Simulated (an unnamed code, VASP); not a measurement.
**GaN: VASP beside the unnamed code**

Aim: how closely do two programs agree when they are given the same cell, functional and k mesh? The structure shown is the end of the unnamed-code relaxation below.

Method: plane waves, with VASP 6.6.1 beside it; LDA, in the unnamed code.

### Step 1. Starting point

It takes space group P6_3mc (No. 186, hexagonal). Conventional cell: a = 3.220 Å, b = 3.220 Å, c = 5.084 Å, α = 90.00°, β = 90.00°, γ = 120.00°. Nearest to Ga lie 4 N at 1.94 to 1.95 Å. N has 4 Ga at 1.94 to 1.95 Å nearest. Farther neighbours and most contacts between anions are not listed.

### Step 2. The unnamed code: relaxation, LDA

The unnamed code runs on its default PAW (the set named soft_2) files.

This run makes the geometry at which the two programs are then compared.

Input file input.yaml:

```yaml
crystal:
  lattice:
    - [3.22, 0.0, 0.0]
    - [-1.61, 2.7886018002, 0.0]
    - [0.0, 0.0, 5.24]
  atoms:
    - { symbol: Ga, position: [0.3333333333, 0.6666666667, 0.0] }
    - { symbol: "N", position: [0.3333333333, 0.6666666667, 0.377] }
    - { symbol: Ga, position: [0.6666666667, 0.3333333333, 0.5] }
    - { symbol: "N", position: [0.6666666667, 0.3333333333, 0.877] }
kpoints:
  mp_grid: { grid: [8, 8, 4] }
scf:
  occupations: { method: fixed }
  max_iter: 120
hamiltonian:
  xc: lda
output: {}
relax:
  f_tol: 0.01
  max_steps: 40
  cell: { fix: [a, b, angles] }
```

Started as:

```
> dft run input.yaml --threads 4 --pin off --max-ram 16384MiB --backend cpu --events-out ev --progress --plain --runs-dir out
```

Numbers of over 12 decimals in the logs are rounded to 6 here.

The program printed:

```text
Engine: dft, aarch64-unknown-linux-gnu
Pseudopotentials: kind: paw
Pseudopotential: Ga, paw, valence charge 13, recommended cutoff 420 eV (normal), Ga.paw
Pseudopotential: N, paw, valence charge 5, recommended cutoff 420 eV (normal), N.paw
Functional definition: SPW92
  exchange = slater_x
  correlation = pw_c
Crystal: 4 atoms, lattice volume = 47.052 Å³
Basis set: ecut = 420 eV, 941 PW (Γ)
Bands: 22, of which v1, the nominal top of the filled ones, is band 18 counted from 1 (17 counted from 0)
Symmetry: 12 space group operations
Space group: P63mc (ITA 186), of the structure as read, at distance tolerance 3.6e-5 Å
k-points: 30 of 256 (time reversal used)
Non-local potential: Ga, projectors of the file, l = 0: 2, l = 1: 2, l = 2: 3, l = 3: 1
Non-local potential: N, projectors of the file, l = 0: 2, l = 1: 2, l = 2: 1
PAW form: soft (Blöchl's): semilocal exchange-correlation on the pseudo side does not see the compensation charge
PAW frozen core: Ga, regenerated for the run's functional, and the local potential with it (the file was generated under x = pbe(κ = 0.804, μ = 0.219515), c = pbe(β = 0.066725))
PAW frozen core: N, regenerated for the run's functional, and the local potential with it (the file was generated under x = pbe(κ = 0.804, μ = 0.219515), c = pbe(β = 0.066725))
PAW one-centre angular grid: Ga, 590 points (default); XC on 64 Gauss nodes
PAW one-centre angular grid: N, 110 points (default); XC on 64 Gauss nodes
Initial density: superposition of atomic densities (neutral atoms: chi_scale 0, normalization atom), corrected by the library's trained network
Initial wavefunctions: pseudopotential atomic-orbital guess
Functional: x = slater, c = lda
SCF iter   1: F=—  HF=-8164.110219 eV  |F-HF|=—  |Δ(HF+E_count)|=         —  Δρ=1.37e-2  dr2=8.66e-2  ethr=1.77e-3  ⟨swp⟩=4.1  Hψ=2315  notcnv=0  defer=21
preconditioner: auto → Resta (q_TF=auto, 2.609 Å⁻¹)  ε∞=5.0  [insulator: Δε(μ)=1.608 eV  Ē_g=16.277 eV  n_scr=22 (ndim 8)  ℏωp=32.5 eV  f_vac=0.011  ε∞_Penn≈5.0]
SCF iter   2: F=—  HF=-8164.086171 eV  |F-HF|=—  |Δ(HF+E_count)|=   2.40e-2  Δρ=3.55e-3  dr2=3.18e-3  ethr=2.40e-4  ⟨swp⟩=2.2  Hψ=1144  notcnv=0  defer=60
SCF iter   3: F=—  HF=-8164.085298 eV  |F-HF|=—  |Δ(HF+E_count)|=   8.73e-4  Δρ=1.65e-3  dr2=6.27e-4  ethr=8.83e-6  ⟨swp⟩=2.0  Hψ=717  notcnv=0  defer=60
SCF iter   4: F=—  HF=-8164.085088 eV  |F-HF|=—  |Δ(HF+E_count)|=   2.10e-4  Δρ=1.23e-4  dr2=4.82e-6  ethr=1.74e-6  ⟨swp⟩=2.5  Hψ=1007  notcnv=0  defer=60
SCF iter   5: F=—  HF=-8164.085089 eV  |F-HF|=—  |Δ(HF+E_count)|=   6.77e-7  Δρ=7.67e-5  dr2=1.66e-6  ethr=1.34e-8  ⟨swp⟩=2.0  Hψ=1197  notcnv=0
SCF iter   6: F=-8164.085088 eV  HF=-8164.085088 eV  |F-HF|=2.11e-8  |Δ(HF+E_count)|=   1.18e-6  Δρ=1.42e-5  dr2=9.31e-8  ethr=2.78e-10  ⟨swp⟩=3.0  Hψ=3025  notcnv=0
SCF 1 converged in 6 iterations: F = -8164.085088 eV  dr2 = 9.31e-8
  greatest PAW one-centre occupation: 0.996 electrons in one spin orbital (limit 2), on the Ga atom at site 0 (counted from 0), in its partial waves of l = 2
relax step   1: F+E_penalty+E_count = -8164.08508758 eV  Δ(F+E_penalty+E_count) = +0.000e0 eV  max|allowed force component| = 6.909e-3 eV/Å  Δτ_max = 0.0000 Å  P = -11.031 GPa  Ω = 47.052 Å³  fix = [a, b, alpha, beta, gamma]  reactions: a -11.171, b -11.171 GPa  (6 SCF iters, dr2 threshold 1.00e-7 eV, accepted)
[...]
relax step   5: F+E_penalty+E_count = -8164.13694636 eV  Δ(F+E_penalty+E_count) = +3.178e-6 eV  max|allowed force component| = 5.650e-5 eV/Å  Δτ_max = 0.0007 Å  P = -6.046 GPa  Ω = 45.681 Å³  energy of the carried Pulay correction = +5.398e-3 eV  fix = [a, b, alpha, beta, gamma]  reactions: a -9.069, b -9.069 GPa  (4 SCF iters, dr2 threshold 1.13e-8 eV, accepted)
[...]
relax step   6: F+E_penalty+E_count = -8164.13246989 eV  Δ(F+E_penalty+E_count) = +4.476e-3 eV  max|allowed force component| = 9.780e-4 eV/Å  Δτ_max = 0.0000 Å  P = -6.181 GPa  Ω = 45.681 Å³  fix = [a, b, alpha, beta, gamma]  reactions: a -9.149, b -9.149 GPa  stress off target by 2.44e-1 GPa on what of the cell is left free  SCF on the basis re-selected at this cell (its energy is not comparable with the rows above)  (6 SCF iters)
[...]
relax step   7: F+E_penalty+E_count = -8164.13261129 eV  Δ(F+E_penalty+E_count) = -1.414e-4 eV  max|allowed force component| = 8.706e-5 eV/Å  Δτ_max = 0.0003 Å  P = -6.065 GPa  Ω = 45.652 Å³  energy of the carried Pulay correction = +1.197e-4 eV  fix = [a, b, alpha, beta, gamma]  reactions: a -9.099, b -9.099 GPa  (4 SCF iters, dr2 threshold 1.49e-7 eV, accepted)
[...]
relax step   8: F+E_penalty+E_count = -8164.13254848 eV  Δ(F+E_penalty+E_count) = +6.281e-5 eV  max|allowed force component| = 8.155e-5 eV/Å  Δτ_max = 0.0000 Å  P = -6.067 GPa  Ω = 45.652 Å³  fix = [a, b, alpha, beta, gamma]  reactions: a -9.099, b -9.099 GPa  stress off target by 2.45e-3 GPa on what of the cell is left free  SCF on the basis re-selected at this cell (its energy is not comparable with the rows above)  (5 SCF iters)
basis re-selected at this cell: Δ(F+E_penalty+E_count) = +6.281e-5 eV, ΔP = -0.002 GPa vs the last step (what re-selecting the basis moved, of the pressure what is left beyond the Pulay correction that the steps carried, after the strain that the cell walked since its last selection, with what the two solves' SCF thresholds leave and, on support functions, any second-order correction that the steps lacked; it is no m [...]
SCF converged after 5 iterations
Free energy (F): -8164.132548 eV
Harris-Foulkes:  -8164.132548 eV  (|F-HF|=9.09e-13)
Internal energy: -8164.132548 eV  (E = F + TS)
E sigma→0 (E₀):  -8164.132548 eV
Fermi energy:    9.408628 eV
--- Per-component energies (eV) ---
  E_band       = -24.623928
  E_kinetic    = 493.406249
  E_local      = -3911.588253  (includes V_loc(G=0)·N_el)
  E_nonlocal   = 955.251691
  E_hartree    = 1794.437472
  E_xc         = -255.403591
  E_vxc        = -268.075092  (∫ρ·V_xc dr)
  E_paw        = -4070.415854  (= ΣΔE_a)
  E_vpaw       = -882.493400  (= ΣTr[D̂ρ^β])
  E_aug_tail   = 0.000044  (compensation charges beyond the density's cutoff)
  E_ewald      = -3173.437354
  E_core_change = 3.617048  (= ΣΔE_core)
  E_smearing   = -0.000000  (= −TS)
  E_closure    = -0.000000  (closes the sum)
  Σ components = -8164.132548   (vs F -8164.132548, Δ=0.00e0)
--- Forces (eV/Å), atoms counted from 1 ---
  atom   1  Ga     0.00000000    -0.00000000    -0.00008081
  atom   2  N      0.00000000    -0.00000000     0.00008228
  atom   3  Ga     0.00000000     0.00000000    -0.00008081
  atom   4  N     -0.00000000     0.00000000     0.00008228
  max |Σ_I F_I| component: 2.95e-6 eV/Å
--- Stress (GPa, compression-positive) ---
       -9.099206       0.000000      -0.000000
        0.000000      -9.099206      -0.000000
       -0.000000      -0.000000      -0.002446
  P = ⅓ Tr σ = -6.0670 GPa (-60.670 kbar)
--- Relaxed structure (6 steps of the walk, 6 accepted, 2 SCFs on fresh bases) ---
  F+E_penalty+E_count = -8164.13254848 eV   max|allowed force component| = 8.155e-5 eV/Å   (the final SCF, on the basis selected at the relaxed cell)
  cell:  # Å, volume = 45.6520 Å³
    - [3.220000, 0, 0]
    - [-1.610000, 2.788602, 0]
    - [0, 0, 5.084135]
  atoms:
    - { symbol: Ga, position: [0.333333, 0.666667, -0.00234691] }
    - { symbol: N, position: [0.333333, 0.666667, 0.379347] }
    - { symbol: Ga, position: [0.666667, 0.333333, 0.497653] }
    - { symbol: N, position: [0.666667, 0.333333, 0.879347] }
```

Elapsed: 4.7 s, on 4 threads of Arm Neoverse V2, shared host; peak memory 0.35 GiB.

### Step 3. VASP: single point, LDA

The same cell, functional (in two slightly different forms) and mesh now go to VASP, with its own data sets.

Lines of VASP's logs that name or quote its potential files are left out.

Input file INCAR:

```
SYSTEM = GaN
PREC = Accurate
ENCUT = 600
EDIFF = 1E-06
NELM = 120
ISMEAR = 0
SIGMA = 0.01
LREAL = .FALSE.
ALGO = Normal
GGA = PW92
NBANDS = 24
LORBIT = 11
LWAVE = .FALSE.
LCHARG = .FALSE.
ISIF = 2
LASPH = .TRUE.
GGA_COMPAT = .FALSE.
EFERMI = MIDGAP
```

Input file POSCAR:

```
GaN
1.0
    3.2200000000      0.0000000000      0.0000000000
   -1.6100000000      2.7886018002      0.0000000000
    0.0000000000      0.0000000000      5.0841353663
Ga N
2 2
Direct
    0.3333333334      0.6666666668      0.9976530907
    0.6666666668      0.3333333334      0.4976530907
    0.3333333334      0.6666666668      0.3793469093
    0.6666666668      0.3333333334      0.8793469093
```

Input file KPOINTS:

```
Automatic mesh
0
Gamma
8 8 4
0 0 0
```

Potentials, in the order of the species: Ga_d and N (LDA family, release 64).

Started as:

```
> mpirun -np 1 vasp_std
```

The program printed:

```text
[banner, memory and clock lines left out]
running    1 mpi-ranks, on    1 nodes
 distrk:  each k-point on    1 cores,    1 groups
 distr:  one band on    1 cores,    1 groups

 POSCAR found type information on POSCAR GaN
 POSCAR found :  2 types and       4 ions
|                                                                             |
|               ----> ADVICE to this user running VASP <----                  |
|                                                                             |
|     You enforced a specific xc type in the INCAR file but a different       |
|     [... a line on the potential file left out ...]
|     I HOPE YOU KNOW WHAT YOU ARE DOING!                                     |
|                                                                             |

 LDA part: xc-table for (Slater(with rela. corr.)+PW92), standard interpolation
 POSCAR, INCAR and KPOINTS ok, starting setup
 FFT: planning ... GRIDC
 FFT: planning ... GRID_SOFT
 FFT: planning ... GRID
 WAVECAR not read
 entering main loop
       N       E                     dE             d eps       ncg     rms          rms(c)
DAV:   1     0.282772994059E+03    0.28277E+03   -0.19608E+04  1576   0.304E+03
DAV:   2     0.280894054827E+01   -0.27996E+03   -0.26788E+03  1520   0.543E+02
DAV:   3    -0.309027785973E+02   -0.33712E+02   -0.33352E+02  1752   0.148E+02
DAV:   4    -0.319358900147E+02   -0.10331E+01   -0.10313E+01  1760   0.283E+01
DAV:   5    -0.319518265033E+02   -0.15936E-01   -0.15932E-01  1824   0.319E+00    0.106E+01
DAV:   6    -0.279047633215E+02    0.40471E+01   -0.12961E+01  2512   0.541E+01    0.312E+00
DAV:   7    -0.279387199837E+02   -0.33957E-01   -0.13428E+00  1496   0.913E+00    0.255E+00
DAV:   8    -0.279021426649E+02    0.36577E-01   -0.30202E-01  2464   0.613E+00    0.116E+00
DAV:   9    -0.278776836303E+02    0.24459E-01   -0.88356E-02  2384   0.463E+00    0.350E-01
DAV:  10    -0.278785008496E+02   -0.81722E-03   -0.60881E-03  1536   0.638E-01    0.149E-01
DAV:  11    -0.278782233219E+02    0.27753E-03   -0.16213E-03  2264   0.742E-01    0.543E-02
DAV:  12    -0.278782425943E+02   -0.19272E-04   -0.17606E-04  1528   0.876E-02    0.686E-02
DAV:  13    -0.278782456075E+02   -0.30132E-05   -0.28008E-06  1720   0.131E-02    0.724E-02
DAV:  14    -0.278782320760E+02    0.13531E-04   -0.75310E-06  1688   0.369E-02    0.515E-02
DAV:  15    -0.278782277355E+02    0.43406E-05   -0.29226E-06  1400   0.164E-02    0.428E-02
DAV:  16    -0.278782225487E+02    0.51868E-05   -0.58353E-06  1784   0.186E-02    0.256E-02
DAV:  17    -0.278782204664E+02    0.20823E-05   -0.24803E-06  1376   0.158E-02    0.144E-02
DAV:  18    -0.278782196859E+02    0.78044E-06   -0.18719E-06  1056   0.116E-02
   1 F= -.27878220E+02 E0= -.27878220E+02  d E =0.000000E+00
```

Hardware: 1 MPI rank of Intel Xeon Platinum 8488C (Sapphire Rapids), shared host.

OUTCAR, selected parts (step 3):

```text
ion  position               nearest neighbor table
   1  0.333  0.667  0.998-   3 1.94   4 1.95   4 1.95   4 1.95
   2  0.667  0.333  0.498-   4 1.94   3 1.95   3 1.95   3 1.95
   3  0.333  0.667  0.379-   1 1.94   2 1.95   2 1.95   2 1.95
   4  0.667  0.333  0.879-   2 1.94   1 1.95   1 1.95   1 1.95

  LATTYP: Found a hexagonal cell.
 ALAT       =     3.2200000000
 C/A-ratio  =     1.5789240268

 Subroutine GETGRP returns: Found 12 space group operations
 (whereof  6 operations were pure point group operations)

The static configuration has the point symmetry C_3v.
 The point group associated with its full space group is C_6v.

 Found     30 irreducible k-points:

   k-points           NKPTS =     30   k-points in BZ     NKDIM =     30   number of bands    NBANDS=     24

   dimension x,y,z NGX =    28 NGY =   28 NGZ =   42
   dimension x,y,z NGXF=    56 NGYF=   56 NGZF=   84

   ENCUT  =  600.0 eV  44.10 Ry    6.64 a.u.   6.43  6.43 10.15*2*pi/ulx,y,z

   NELECT =      36.0000    total number of electrons

 k-points in reciprocal lattice and weights: Automatic mesh
   0.00000000  0.00000000  0.00000000       0.004
   0.12500000  0.00000000  0.00000000       0.023
   0.25000000  0.00000000  0.00000000       0.023
   0.37500000  0.00000000  0.00000000       0.023
   0.50000000  0.00000000  0.00000000       0.012
   0.12500000  0.12500000  0.00000000       0.023
   0.25000000  0.12500000  0.00000000       0.047
   0.37500000  0.12500000  0.00000000       0.047
   0.25000000  0.25000000  0.00000000       0.023
[...]
0.25000000  0.25000000  0.50000000       0.023
   0.37500000  0.25000000  0.50000000       0.023

 average (electrostatic) potential at core
       1 -64.7300       2 -64.7300       3 -61.9500       4 -61.9500

 E-fermi :   6.0951

 k-point     1 :       0.0000    0.0000    0.0000
  band No.  band energies     occupation
    ...
     14       3.8885      2.00000
     15       3.8885      2.00000
     16       5.0225      2.00000
     17       5.0225      2.00000
     18       5.1479      2.00000
     19       7.0424      0.00000
     20       8.9000      0.00000
     21      14.3629      0.00000
     22      14.5224      0.00000
     23      14.5224      0.00000
    ...

 k-point     2 :       0.1250    0.0000    0.0000
  band No.  band energies     occupation
    ...
     14       2.8287      2.00000
     15       3.5743      2.00000
     16       3.8932      2.00000
     17       4.8892      2.00000
     18       4.9730      2.00000
     19       8.0780      0.00000
     20       9.7640      0.00000
     21      13.4726      0.00000
     22      14.1057      0.00000
     23      14.9340      0.00000
    ...

 k-point     3 :       0.2500    0.0000    0.0000
  band No.  band energies     occupation
    ...
     14       0.9596      2.00000
     15       2.2037      2.00000
     16       2.9282      2.00000
     17       4.4159      2.00000
     18       4.5407      2.00000
     19       9.3841      0.00000
     20      10.5832      0.00000
     21      12.4339      0.00000
     22      13.3568      0.00000
     23      15.1908      0.00000
    ...

  Total       -2.3976494     -2.3976494      0.2140106      0.0000000      0.0000000      0.0000000
  in kB      -84.1466405    -84.1466405      7.5108022      0.0000000      0.0000000      0.0000000
  external PRESSURE =     -53.5941596 kB  Pullay stress =       0.0000000 kB

  energy-cutoff  :      600.00
  volume of cell :       45.65
      direct lattice vectors                 reciprocal lattice vectors
     3.220000000  0.000000000  0.000000000     0.310559006  0.179301326  0.000000000
    -1.610000000  2.788601800  0.000000000     0.000000000  0.358602652  0.000000000
     0.000000000  0.000000000  5.084135366     0.000000000  0.000000000  0.196690278

 POSITION                                       TOTAL-FORCE (eV/Angst)
 -----------------------------------------------------------------------------------
      0.00000      1.85907      5.07220        -0.000000     -0.000000     -0.005802
      1.61000      0.92953      2.53014         0.000000      0.000000     -0.005802
      0.00000      1.85907      1.92865        -0.000000      0.000000      0.005802
      1.61000      0.92953      4.47072         0.000000     -0.000000      0.005802
 -----------------------------------------------------------------------------------
    total drift:                               -0.000000     -0.000000      0.000629

  FREE ENERGIE OF THE ION-ELECTRON SYSTEM (eV)
  ---------------------------------------------------
  free  energy   TOTEN  =       -27.8782196859 eV

  energy  without entropy=      -27.8782196859  energy(sigma->0) =      -27.87821969

 total charge
# of ion       s       p       d       tot
------------------------------------------
    1        0.796   0.906  10.178  11.881
    2        0.796   0.906  10.178  11.881
    3        1.207   2.488   0.000   3.695
    4        1.207   2.488   0.000   3.695
--------------------------------------------------
tot          4.006   6.788  20.357  31.151

[... 3 further parts left out ...]
```

The run ends at a pressure of -5.36 GPa, with forces up to 0.0058 eV/Å.

### Step 4. Side by side

Known differences besides the potentials themselves: fixed occupations in the unnamed code, narrow Gaussian smearing in VASP; the cutoff is 420 eV in the unnamed code and 600 eV in VASP; VASP's log shows a relativistic correction to its local exchange, the unnamed code's none; the unnamed code's pressure holds a Pulay correction, VASP's none. Total energies have different zeros and are not compared.

Compared:

| quantity | unnamed code | VASP | difference |
| --- | --- | --- | --- |
| pressure (GPa) | -6.07 | -5.36 | -0.71 |
| gap on the k mesh (eV) | 1.876 | 1.895 | -0.018 |

The largest component of a force difference here is 6 meV/Å. A gap on the mesh is an upper bound, since the band edges may lie between its points.

### Step 5. What came out

- difference in gap on the k mesh (single point, LDA): -0.018 eV
- difference in pressure (single point, LDA): -0.71 GPa

The difference in pressure is -0.71 GPa (single point, LDA), within the 1 GPa picked in this series as the mark of a large difference. How closely two codes agree says nothing of how well the functional describes the real material.

[Lines on the potential files, build, host, timing and source positions are cut from VASP's logs without a mark.]

[Logs are printed without paths, hosts, clocks, repeated set-up lines and the standing remarks that a program may print on its own settings, such as how far it seeks lower states.]

[Hosts, paths, dates, database ids (printed as entryN), source tags and the programs' standing remarks are cut or masked in the printed files.]

[VASP runs that did not converge can be left out without a line of their own.]
